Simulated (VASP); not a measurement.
All values below come from PBE GGA, VASP's PBE PAW potentials (set 64) (plane waves; VASP).

Input for VASP

File POSCAR:
```
WSi2
1
   -1.5995660000     1.6183030000     3.9922270000
    1.5995660000    -1.6183030000     3.9922270000
    1.5995660000     1.6183030000    -3.9922270000
Si W
2 1
Direct
  0.6650000000   0.6650000000   0.0000000000
  0.3350000000   0.3350000000   0.0000000000
 -0.0000000000   0.0304320000   0.0304320000
```

### KPOINTS
```
kpoints
0
G
 12 12 12
0 0 0
```

### INCAR
```
ISMEAR=1   ! Methfessel-Paxton
LWAVE=.False.
LMAXMIX=6   ! l cut-off of mixed one-centre charges
SYSTEM=WSi2
PREC=Accurate
LREAL=.False.
LCHARG=.False.
SIGMA=0.1
ENCUT=520
ISIF=2   ! forces and stress, cell fixed
EDIFF=1E-6   ! SCF stop (eV)
LASPH=.True.
NELM=100
ALGO=Normal   ! blocked Davidson
GGA=PE   ! PBE
```

POTCAR, in this order: Si W (PBE.64 set). Program: vasp_std.

Unless said otherwise, spin-orbit coupling is left out, though it shifts the bands of the heavy elements here.

Question: Estimate the energy per atom (σ→0), pressure, largest force, band gap (on the k-mesh).

Answer: 
```
Property                                                    Result
------------------------  ----------------------------------------
energy per atom (σ→0)                               -8.275 eV/atom
band gap (on the k-mesh)  none (metal, semimetal or under 0.01 eV)
pressure                                                 -1.85 GPa
largest force                                           0.992 eV/Å
```

### OSZICAR
```
...
DAV:   6    -0.249651063863E+02    0.77606E+00   -0.34545E+00  9498   0.116E+01    0.996E+00
DAV:   7    -0.248536624079E+02    0.11144E+00   -0.29125E-01  7302   0.378E+00    0.533E+00
DAV:   8    -0.248268315281E+02    0.26831E-01   -0.49106E-02  8058   0.170E+00    0.500E-01
DAV:   9    -0.248264452788E+02    0.38625E-03   -0.34995E-03  8674   0.446E-01    0.255E-01
DAV:  10    -0.248264202533E+02    0.25026E-04   -0.72601E-04  8171   0.181E-01    0.624E-02
DAV:  11    -0.248264016037E+02    0.18650E-04   -0.10792E-04  8658   0.770E-02    0.191E-02
DAV:  12    -0.248264021683E+02   -0.56466E-06   -0.33509E-06  7152   0.164E-02
   1 F= -.24826402E+02 E0= -.24826462E+02  d E =0.178872E-03
```

The compound is WSi2 in the MoSi2 type structure, distorted on purpose: the cell is slightly strained from tetragonal to orthorhombic and the W atom is moved off its symmetric site (space group Imm2), hence the large force. Neither cell nor atoms were relaxed. The run is one of a series of settings (ENCUT = 520, POTCAR Si W (PBE.64 set) against the base run), some of them coarse on purpose.
